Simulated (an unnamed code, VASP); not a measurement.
# Cross-check of MoS2 (armchair MoS2 ribbon N=9 bare edges) between VASP and the unnamed code, part 2 of 3

Aim: how closely do two programs agree when they are given the same cell, functional and k mesh? Of the first pair: The structure shown is the start of the unnamed-code relaxation below; VASP solves that cell, so the two are compared at the walk's first step.

VASP 6.6.1 and the unnamed code.

So far: Set-up; the unnamed code: relaxation, PBE.

### Step 3. VASP: single point, PBE, start cell, pair 1

Level of this step: PBE, zero-moment start; plane waves and PAW (Mo_sv, S) (VASP).

The same cell, functional, mesh and smearing now go to VASP, with its own data sets.

Lines of VASP's logs that name or quote its potential files are left out.

File INCAR:

```
SYSTEM = MoS2
PREC = Accurate
ENCUT = 400
EDIFF = 1E-06
NELM = 200
ISMEAR = -1
SIGMA = 0.05
LREAL = .FALSE.
ALGO = Normal
GGA = PE
NBANDS = 136
ISPIN = 2
MAGMOM = 0 -0 0 -0 0 -0 0 0 -0 -0 -0 0 0 -0 -0 0 0 -0 -0 0 0 -0 -0 -0 -0 0 0
LASPH = .TRUE.
LMAXMIX = 4
LORBIT = 11
LWAVE = .FALSE.
LCHARG = .FALSE.
ISIF = 2
GGA_COMPAT = .FALSE.
KPAR = 4
```

File POSCAR:

```
MoS2
1.0
   19.7200000000      0.0000000000      0.0000000000
    0.0000000000     10.1200000000      0.0000000000
    0.0000000000      0.0000000000      5.5079220000
Mo S
9 18
Direct
    0.1774847870      0.5000000000      0.0000000000
    0.3387423935      0.5000000000      0.0000000000
    0.5000000000      0.5000000000      0.0000000000
    0.6612576065      0.5000000000      0.0000000000
    0.8225152130      0.5000000000      0.0000000000
    0.2581135903      0.5000000000      0.5000000000
    0.4193711968      0.5000000000      0.5000000000
    0.5806288032      0.5000000000      0.5000000000
    0.7418864097      0.5000000000      0.5000000000
    0.1774847870      0.6541501976      0.3333333333
    0.1774847870      0.3458498024      0.3333333333
    0.3387423935      0.6541501976      0.3333333333
    0.3387423935      0.3458498024      0.3333333333
    0.5000000000      0.6541501976      0.3333333333
    0.5000000000      0.3458498024      0.3333333333
    0.6612576065      0.6541501976      0.3333333333
    0.6612576065      0.3458498024      0.3333333333
    0.8225152130      0.6541501976      0.3333333333
    0.8225152130      0.3458498024      0.3333333333
    0.2581135903      0.6541501976      0.8333333333
    0.2581135903      0.3458498024      0.8333333333
    0.4193711968      0.6541501976      0.8333333333
    0.4193711968      0.3458498024      0.8333333333
    0.5806288032      0.6541501976      0.8333333333
    0.5806288032      0.3458498024      0.8333333333
    0.7418864097      0.6541501976      0.8333333333
    0.7418864097      0.3458498024      0.8333333333
```

File KPOINTS:

```
Automatic mesh
0
Gamma
1 1 15
0 0 0
```

Potentials, in the order of the species: Mo_sv and S (PBE family, release 64).

Started as:

```bash
$ mpirun -np 4 vasp_std
```

Numbers of over 12 decimals in the logs are rounded to 6 here.

What it wrote:

```text
[banner, memory and clock lines left out]
running    4 mpi-ranks, on    1 nodes
 distrk:  each k-point on    1 cores,    4 groups
 distr:  one band on    1 cores,    1 groups

 POSCAR found type information on POSCAR MoS
 POSCAR found :  2 types and      27 ions
|                                                                             |
|               ----> ADVICE to this user running VASP <----                  |
|                                                                             |
|     You have a (more or less) 'large supercell' and for larger cells it     |
|     might be more efficient to use real-space projection operators.         |
|     Therefore, try LREAL= Auto in the INCAR file.                           |
|     Mind: For very accurate calculation, you might also keep the            |
|     reciprocal projection scheme (i.e. LREAL=.FALSE.).                      |
|                                                                             |

 LDA part: xc-table for (Slater+PW92), standard interpolation
 POSCAR, INCAR and KPOINTS ok, starting setup
 FFT: planning ... GRIDC
 FFT: planning ... GRID_SOFT
 FFT: planning ... GRID
 WAVECAR not read
 entering main loop
       N       E                     dE             d eps       ncg     rms          rms(c)
DAV:   1     0.173341041140E+04    0.17334E+04   -0.11040E+05  5552   0.119E+03
DAV:   2    -0.467521138919E+02   -0.17802E+04   -0.17381E+04  5536   0.306E+02
DAV:   3    -0.198261675382E+03   -0.15151E+03   -0.14943E+03  4960   0.815E+01
DAV:   4    -0.205481860427E+03   -0.72202E+01   -0.71748E+01  5864   0.160E+01
DAV:   5    -0.205675187171E+03   -0.19333E+00   -0.19273E+00  5728   0.278E+00    0.677E+01
DAV:   6    -0.197611678166E+03    0.80635E+01   -0.15278E+02  4888   0.289E+01    0.376E+01
DAV:   7    -0.205939802523E+03   -0.83281E+01   -0.22706E+02  4688   0.373E+01    0.270E+01
DAV:   8    -0.190935735473E+03    0.15004E+02   -0.41665E+01  5360   0.159E+01    0.141E+01
DAV:   9    -0.188461446415E+03    0.24743E+01   -0.95106E+00  5752   0.807E+00    0.748E+00
DAV:  10    -0.188099833575E+03    0.36161E+00   -0.19855E+00  5672   0.341E+00    0.467E+00
DAV:  11    -0.188145840495E+03   -0.46007E-01   -0.28890E-01  5728   0.169E+00    0.368E+00
DAV:  12    -0.188057410189E+03    0.88430E-01   -0.41824E-01  5576   0.218E+00    0.166E+00
DAV:  13    -0.188038901117E+03    0.18509E-01   -0.18956E-01  5864   0.134E+00    0.102E+00
DAV:  14    -0.188035669288E+03    0.32318E-02   -0.19595E-02  5648   0.427E-01    0.654E-01
[...]
DAV:  22    -0.188039004364E+03   -0.74798E-04   -0.24613E-05  4744   0.115E-02    0.139E-02
DAV:  23    -0.188039033098E+03   -0.28733E-04   -0.76481E-06  4832   0.642E-03    0.604E-03
DAV:  24    -0.188039059646E+03   -0.26548E-04   -0.11911E-06  3424   0.257E-03    0.355E-03
DAV:  25    -0.188039080337E+03   -0.20691E-04   -0.11520E-06  3600   0.186E-03    0.193E-03
DAV:  26    -0.188039089437E+03   -0.91001E-05   -0.31330E-07  3168   0.100E-03    0.137E-03
DAV:  27    -0.188039098270E+03   -0.88329E-05   -0.74709E-07  3248   0.128E-03    0.924E-04
DAV:  28    -0.188039100528E+03   -0.22586E-05   -0.21676E-07  3120   0.661E-04    0.778E-04
DAV:  29    -0.188039101103E+03   -0.57474E-06   -0.10349E-07  2840   0.552E-04
   1 F= -.18803910E+03 E0= -.18803168E+03  d E =-.148391E-01  mag=    -0.0000
```

From OUTCAR (step 3):

```text
ion  position               nearest neighbor table
   1  0.177  0.500  0.000-  20 2.41  21 2.41  10 2.41  11 2.41   2 3.18   6 3.18   6 3.18
   2  0.339  0.500  0.000-  20 2.41  21 2.41  22 2.41  23 2.41  12 2.41  13 2.41   1 3.18   3 3.18
                             6 3.18   6 3.18   7 3.18   7 3.18
   3  0.500  0.500  0.000-  22 2.41  23 2.41  24 2.41  25 2.41  14 2.41  15 2.41   2 3.18   4 3.18
                             7 3.18   8 3.18   7 3.18   8 3.18
   4  0.661  0.500  0.000-  26 2.41  27 2.41  24 2.41  25 2.41  16 2.41  17 2.41   3 3.18   5 3.18
                             9 3.18   9 3.18   8 3.18   8 3.18
   5  0.823  0.500  0.000-  26 2.41  27 2.41  18 2.41  19 2.41   4 3.18   9 3.18   9 3.18
   6  0.258  0.500  0.500-  12 2.41  13 2.41  10 2.41  11 2.41  20 2.41  21 2.41   7 3.18   2 3.18
                             2 3.18   1 3.18   1 3.18
   7  0.419  0.500  0.500-  14 2.41  15 2.41  12 2.41  13 2.41  22 2.41  23 2.41   8 3.18   6 3.18
                             3 3.18   3 3.18   2 3.18   2 3.18
   8  0.581  0.500  0.500-  14 2.41  15 2.41  16 2.41  17 2.41  24 2.41  25 2.41   7 3.18   9 3.18
                             3 3.18   3 3.18   4 3.18   4 3.18
   9  0.742  0.500  0.500-  16 2.41  17 2.41  18 2.41  19 2.41  26 2.41  27 2.41   8 3.18   4 3.18
                             4 3.18   5 3.18   5 3.18
  10  0.177  0.654  0.333-   6 2.41   1 2.41
  11  0.177  0.346  0.333-   6 2.41   1 2.41
  12  0.339  0.654  0.333-   6 2.41   7 2.41   2 2.41
  13  0.339  0.346  0.333-   6 2.41   7 2.41   2 2.41
  14  0.500  0.654  0.333-   7 2.41   8 2.41   3 2.41
  15  0.500  0.346  0.333-   7 2.41   8 2.41   3 2.41
  16  0.661  0.654  0.333-   9 2.41   8 2.41   4 2.41
  17  0.661  0.346  0.333-   9 2.41   8 2.41   4 2.41
  18  0.823  0.654  0.333-   9 2.41   5 2.41
  19  0.823  0.346  0.333-   9 2.41   5 2.41
  20  0.258  0.654  0.833-   2 2.41   1 2.41   6 2.41
  21  0.258  0.346  0.833-   2 2.41   1 2.41   6 2.41
  22  0.419  0.654  0.833-   3 2.41   2 2.41   7 2.41
  23  0.419  0.346  0.833-   3 2.41   2 2.41   7 2.41
  24  0.581  0.654  0.833-   3 2.41   4 2.41   8 2.41
  25  0.581  0.346  0.833-   3 2.41   4 2.41   8 2.41
  26  0.742  0.654  0.833-   4 2.41   5 2.41   9 2.41
  27  0.742  0.346  0.833-   4 2.41   5 2.41   9 2.41

  LATTYP: Found a simple orthorhombic cell.
 ALAT       =     5.5079220000
 B/A-ratio  =     1.8373535428
 C/A-ratio  =     3.5802976150

 Subroutine GETGRP returns: Found  4 space group operations
 (whereof  4 operations were pure point group operations)

The static configuration has the point symmetry C_2v.

 Found      8 irreducible k-points:

   k-points           NKPTS =      8   k-points in BZ     NKDIM =      8   number of bands    NBANDS=    136

   dimension x,y,z NGX =   140 NGY =   70 NGZ =   36
   dimension x,y,z NGXF=   280 NGYF=  140 NGZF=   72

   ENCUT  =  400.0 eV  29.40 Ry    5.42 a.u.  32.16 16.50  8.98*2*pi/ulx,y,z

   NELECT =     234.0000    total number of electrons

 k-points in reciprocal lattice and weights: Automatic mesh
   0.00000000  0.00000000  0.00000000       0.067
   0.00000000  0.00000000  0.06666667       0.133
   0.00000000  0.00000000  0.13333333       0.133
   0.00000000  0.00000000  0.20000000       0.133
   0.00000000  0.00000000  0.26666667       0.133
   0.00000000  0.00000000  0.33333333       0.133
   0.00000000  0.00000000  0.40000000       0.133
   0.00000000  0.00000000  0.46666667       0.133

 average (electrostatic) potential at core
       1 -81.9545       2 -81.8511       3 -81.7927       4 -81.8511       5 -81.9545
       6 -81.6870       7 -81.7421       8 -81.7421       9 -81.6870      10 -90.7352
      11 -90.7352      12 -91.4081      13 -91.4081      14 -91.4444      15 -91.4444
      16 -91.4081      17 -91.4081      18 -90.7352      19 -90.7352      20 -91.5753
      21 -91.5753      22 -91.4770      23 -91.4770      24 -91.4770      25 -91.4770
      26 -91.5753      27 -91.5753

 E-fermi :   0.4368

 spin component 1
 k-point     1 :       0.0000    0.0000    0.0000
  band No.  band energies     occupation
    ...
    113      -0.2928      1.00000
    114      -0.0991      0.99998
    115      -0.0933      0.99998
    116       0.2536      0.97502
    117       0.2979      0.94151
    118       0.6057      0.03301
    119       0.6493      0.01406
    120       0.8211      0.00046
    121       0.8267      0.00041
    122       1.2203      0.00000
    ...

 k-point     2 :       0.0000    0.0000    0.0667
  band No.  band energies     occupation
    ...
    113      -0.3004      1.00000
    114      -0.0980      0.99998
    115      -0.0877      0.99997
    116       0.2324      0.98350
    117       0.2697      0.96584
    118       0.6131      0.02862
    119       0.6593      0.01156
    120       0.8112      0.00056
    121       0.8156      0.00051
    122       1.2495      0.00000
    ...

 k-point     3 :       0.0000    0.0000    0.1333
  band No.  band energies     occupation
    ...
[...]
119       0.7545      0.00174
    120       0.7632      0.00146
    121       0.7652      0.00140
    122       1.3719      0.00000
    ...

 k-point     5 :       0.0000    0.0000    0.2667
  band No.  band energies     occupation
    ...
    113      -0.4585      1.00000
    114      -0.0800      0.99997
    115      -0.0601      0.99995
    116       0.0162      0.99978
    117       0.0248      0.99974
    118       0.7501      0.00190
    119       0.7602      0.00155
    120       0.7844      0.00096
    121       0.8287      0.00039
    122       1.3912      0.00000
    ...

 k-point     6 :       0.0000    0.0000    0.3333
  band No.  band energies     occupation
    ...
    113      -0.5495      1.00000
    114      -0.0798      0.99997
    115      -0.0757      0.99996
    116      -0.0412      0.99993
    117      -0.0314      0.99991
    118       0.7503      0.00189
    119       0.7765      0.00112
    120       0.8599      0.00021
    121       0.9068      0.00008
    122       1.3649      0.00000
    ...

 spin component 2
 k-point     1 :       0.0000    0.0000    0.0000
  band No.  band energies     occupation
    ...
    113      -0.2928      1.00000
    114      -0.0991      0.99998
    115      -0.0933      0.99998
    116       0.2536      0.97502
    117       0.2979      0.94151
    118       0.6057      0.03301
    119       0.6493      0.01406
    120       0.8211      0.00046
    121       0.8267      0.00041
    122       1.2203      0.00000
    ...

  Total       -2.7460085     -5.8063933    -11.9712426      0.0000000      0.0000000      0.0000000
  in kB       -4.0025545     -8.4633408    -17.4491634      0.0000000      0.0000000      0.0000000
  external PRESSURE =      -9.9716862 kB  Pullay stress =       0.0000000 kB

  energy-cutoff  :      400.00
  volume of cell :     1099.20
      direct lattice vectors                 reciprocal lattice vectors
    19.720000000  0.000000000  0.000000000     0.050709939  0.000000000  0.000000000
     0.000000000 10.120000000  0.000000000     0.000000000  0.098814229  0.000000000
     0.000000000  0.000000000  5.507922000     0.000000000  0.000000000  0.181556674

 POSITION                                       TOTAL-FORCE (eV/Angst)
 -----------------------------------------------------------------------------------
      3.50000      5.06000      0.00000         1.891277      0.000000      1.553632
      6.68000      5.06000      0.00000         0.096182      0.000000     -0.153548
      9.86000      5.06000      0.00000        -0.000000      0.000000      0.088459
     13.04000      5.06000      0.00000        -0.096182      0.000000     -0.153548
     16.22000      5.06000      0.00000        -1.891277      0.000000      1.553632
      5.09000      5.06000      2.75396        -0.439624      0.000000      0.408759
      8.27000      5.06000      2.75396         0.063219      0.000000     -0.128535
     11.45000      5.06000      2.75396        -0.063219      0.000000     -0.128535
     14.63000      5.06000      2.75396         0.439624      0.000000      0.408759
      3.50000      6.62000      1.83597        -0.400741     -0.687380     -0.861809
      3.50000      3.50000      1.83597        -0.400741      0.687380     -0.861809
      6.68000      6.62000      1.83597         0.068304      0.048205      0.012660
      6.68000      3.50000      1.83597         0.068304     -0.048205      0.012660
      9.86000      6.62000      1.83597        -0.000000      0.082950      0.010116
      9.86000      3.50000      1.83597        -0.000000     -0.082950      0.010116
     13.04000      6.62000      1.83597        -0.068304      0.048205      0.012660
     13.04000      3.50000      1.83597        -0.068304     -0.048205      0.012660
     16.22000      6.62000      1.83597         0.400741     -0.687380     -0.861809
     16.22000      3.50000      1.83597         0.400741      0.687380     -0.861809
      5.09000      6.62000      4.58993        -0.493307     -0.275454     -0.049121
      5.09000      3.50000      4.58993        -0.493307      0.275454     -0.049121
      8.27000      6.62000      4.58993        -0.027742      0.070153      0.030943
      8.27000      3.50000      4.58993        -0.027742     -0.070153      0.030943
     11.45000      6.62000      4.58993         0.027742      0.070153      0.030943
     11.45000      3.50000      4.58993         0.027742     -0.070153      0.030943
     14.63000      6.62000      4.58993         0.493307     -0.275454     -0.049121
     14.63000      3.50000      4.58993         0.493307      0.275454     -0.049121
 -----------------------------------------------------------------------------------
    total drift:                                0.000000      0.000000     -0.000207

  FREE ENERGIE OF THE ION-ELECTRON SYSTEM (eV)
  ---------------------------------------------------
  free  energy   TOTEN  =      -188.0391011029 eV

  energy  without entropy=     -188.0242620109  energy(sigma->0) =     -188.03168156

 total charge
# of ion       s       p       d       tot
------------------------------------------
    1        2.251   6.108   3.905  12.265
    2        2.288   6.217   3.931  12.436
    3        2.289   6.219   3.936  12.444
    4        2.288   6.217   3.931  12.436
    5        2.251   6.108   3.905  12.265
    6        2.293   6.215   3.906  12.413
    7        2.289   6.219   3.938  12.446
    8        2.289   6.219   3.938  12.446
    9        2.293   6.215   3.906  12.413
   10        1.359   2.308   0.000   3.667
   11        1.359   2.308   0.000   3.667
   12        1.365   2.335   0.000   3.701
   13        1.365   2.335   0.000   3.701
   14        1.363   2.338   0.000   3.701
   15        1.363   2.338   0.000   3.701
   16        1.365   2.335   0.000   3.701
   17        1.365   2.335   0.000   3.701
   18        1.359   2.308   0.000   3.667
   19        1.359   2.308   0.000   3.667
   20        1.365   2.322   0.000   3.686
   21        1.365   2.322   0.000   3.686
   22        1.363   2.338   0.000   3.701
   23        1.363   2.338   0.000   3.701
   24        1.363   2.338   0.000   3.701
   25        1.363   2.338   0.000   3.701
   26        1.365   2.322   0.000   3.686
   27        1.365   2.322   0.000   3.686
--------------------------------------------------
tot         45.066  97.623  35.296 177.984

 magnetization (x)
# of ion       s       p       d       tot
------------------------------------------
    1        0.000   0.000   0.000   0.000
    2        0.000  -0.000  -0.000  -0.000
    3        0.000  -0.000   0.000   0.000
    4        0.000  -0.000  -0.000  -0.000
    5        0.000   0.000   0.000   0.000
    6       -0.000  -0.000  -0.000  -0.000
    7        0.000   0.000   0.000   0.000
    8        0.000   0.000   0.000   0.000
    9       -0.000  -0.000  -0.000  -0.000
   10       -0.000  -0.000   0.000  -0.000
   11       -0.000  -0.000   0.000  -0.000
   12        0.000   0.000   0.000   0.000
   13        0.000   0.000   0.000   0.000
   14        0.000  -0.000   0.000  -0.000
   15        0.000  -0.000   0.000  -0.000
   16        0.000   0.000   0.000   0.000
   17        0.000   0.000   0.000   0.000
   18       -0.000  -0.000   0.000  -0.000
   19       -0.000  -0.000   0.000  -0.000
   20        0.000   0.000   0.000   0.000
   21        0.000   0.000   0.000   0.000
   22        0.000  -0.000   0.000  -0.000
   23        0.000  -0.000   0.000  -0.000
   24        0.000  -0.000   0.000  -0.000
   25        0.000  -0.000   0.000  -0.000
   26        0.000   0.000   0.000   0.000
   27        0.000   0.000   0.000   0.000
--------------------------------------------------
tot          0.000  -0.000   0.000   0.000

[... 2 further parts left out ...]
```

This run allows spin, but its moments start at zero, where symmetry between the spins tends to hold them, although Mo can carry a moment.

### Step 4. Side by side

Known differences besides the potentials themselves: the cutoff is 420 eV in the unnamed code and 400 eV in VASP. Total energies have different zeros and are not compared.

Forces on 10 of the 27 atoms, those with the largest forces and the largest differences (eV/Å; atoms numbered as in POSCAR):

```csv
atom,"unnamed code x, y, z","VASP x, y, z"
Mo1,"1.897, 0.000, 1.556","1.891, 0.000, 1.554"
Mo5,"-1.897, 0.000, 1.556","-1.891, 0.000, 1.554"
Mo6,"-0.437, 0.000, 0.406","-0.440, 0.000, 0.409"
S10,"-0.404, -0.682, -0.861","-0.401, -0.687, -0.862"
S11,"-0.404, 0.682, -0.861","-0.401, 0.687, -0.862"
S14,"0.000, 0.092, 0.010","0.000, 0.083, 0.010"
S15,"0.000, -0.092, 0.010","0.000, -0.083, 0.010"
S18,"0.404, -0.682, -0.861","0.401, -0.687, -0.862"
S19,"0.404, 0.682, -0.861","0.401, 0.687, -0.862"
S24,"0.027, 0.079, 0.031","0.028, 0.070, 0.031"
```

The forces differ by 3.9 meV/Å r.m.s., which is 0.8 % of the r.m.s. force of 0.493 eV/Å (both taken over all components). Moments aren't recorded for both runs of this pair, so they may hold unlike magnetic states.

### Step 5. The unnamed code: relaxation, PBE

This run makes the geometry at which the two programs are then compared. The cell compared in this pair holds 1093.00 Å³, against 1099.20 Å³ for the pair before.

The structure compared here is the end of the unnamed-code relaxation.

This is the run of step 2 again, met here at its other cell.

[end of part 2 of 3]

[Lines on the potential files, build, host, timing and source positions are cut from VASP's logs without a mark.]

[Logs are printed without paths, hosts, clocks, repeated set-up lines and the standing remarks that a program may print on its own settings, such as how far it seeks lower states.]

[Hosts, paths, dates, database ids (printed as entryN), source tags and the programs' standing remarks are cut or masked in the printed files.]

[VASP runs that did not converge can be left out without a line of their own.]
